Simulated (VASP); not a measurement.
An input for the unnamed code (written as the equivalent of a VASP run, and not itself run):

Unnamed-code input:
```yaml
crystal:
  lattice:
    - [4.6652100, 0.0000000, 0.0000000]
    - [0.0000000, 4.6652100, 0.0000000]
    - [0.0000000, 0.0000000, 4.6652100]
  atoms:
    - { symbol: Cs, position: [-0.0021680, -0.0036730, -0.0002980] }
    - { symbol: I, position: [0.5021680, 0.5036730, 0.5002980] }
kpoints:
  mp_grid: { grid: [5, 5, 5] }
hamiltonian:
  xc: pbe
  pseudopotentials: { kind: paw }
scf:
  occupations: { method: fermi_dirac, width: 0.05 }
  max_iter: 100
output: { forces: true, stress: true, eigenvalues: true }
```

Question: Translate this input to VASP (INCAR, KPOINTS, POSCAR, choice of POTCAR).

Answer: Several could match; the one computed here: 
### INCAR
```
! general
SYSTEM =CsI
PREC   =Accurate
ENCUT  =300
LREAL  =.False.
LASPH  =.True.

! electronic loop
EDIFF  =1E-6
NELM   =100
ALGO   =Normal
LMAXMIX=4

! smearing
ISMEAR =-1
SIGMA  =0.05

! functional
GGA    =PE

! ions
ISIF   =2

! output
LWAVE  =.False.
LCHARG =.False.
```

**POSCAR**
```
CsI
1
    4.6652100000     0.0000000000     0.0000000000
    0.0000000000     4.6652100000     0.0000000000
    0.0000000000     0.0000000000     4.6652100000
Cs I
1 1
Direct
 -0.0021680000  -0.0036730000  -0.0002980000
  0.5021680000   0.5036730000   0.5002980000
```

**KPOINTS**
```
Automatic mesh
0
Gamma
5 5 5
0 0 0
```

POTCAR, in this order: Cs_sv I (PBE.64 set). Program: vasp_std.

Limits of the translation: each code has its own PAW files, so the cut-off isn't converted (ENCUT is set for VASP's; basis.ecutwfc is left out, and the unnamed code then takes the one that its files recommend); the unnamed code stops its SCF on the density residual and VASP on the energy change (EDIFF).

The structure comes from a computed database's CsI entry; how it stands against other phases isn't given here. The cell was not relaxed at this level, atoms are displaced from their ideal sites.
